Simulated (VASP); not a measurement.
Data:

```
MgTe
1.0
    6.50787     0.00000     0.00000
    0.00000     4.60176     0.00000
    0.00000     0.00000    33.61235
Mg Te
8 8
Direct
  0.93890   0.00000   0.72323
  0.51471   0.50000   0.67531
  0.01128   0.00000   0.60116
  0.51162   0.50000   0.53579
  0.01162   0.00000   0.46421
  0.51128   0.50000   0.39884
  0.01471   0.00000   0.32469
  0.43890   0.50000   0.27677
  0.26296   0.00000   0.66988
  0.74020   0.50000   0.74576
  0.26143   0.00000   0.53310
  0.75891   0.50000   0.60460
  0.25891   0.00000   0.39540
  0.76143   0.50000   0.46690
  0.24020   0.00000   0.25424
  0.76296   0.50000   0.33012
```

The numbers are results of PBE GGA, VASP's PBE PAW potentials (set 64) (plane waves; VASP), not measurements. Numerical set-up: PREC = Normal, 400 eV cut-off, 3×5×1 Γ-centred mesh, Gaussian smearing of 0.050 eV, potentials Mg Te.

Unless said otherwise, spin-orbit coupling is left out, though it shifts the bands of the heavy elements here.

### Question
Predict the energy per atom (σ→0), band gap (on the k-mesh) with the smallest direct gap where there is one.

### Answer

```yaml
band gap (on the k-mesh): 2.41 eV
smallest direct gap (on the k-mesh): 2.41 eV
energy per atom (σ→0): -301.8 kJ/mol-atom
```

The absolute energy has meaning only against runs of the same code, potentials and settings.

The cell is a thin slab with vacuum, built from MgTe (zinc blende, whereas wurtzite is the usual form): (110) face.
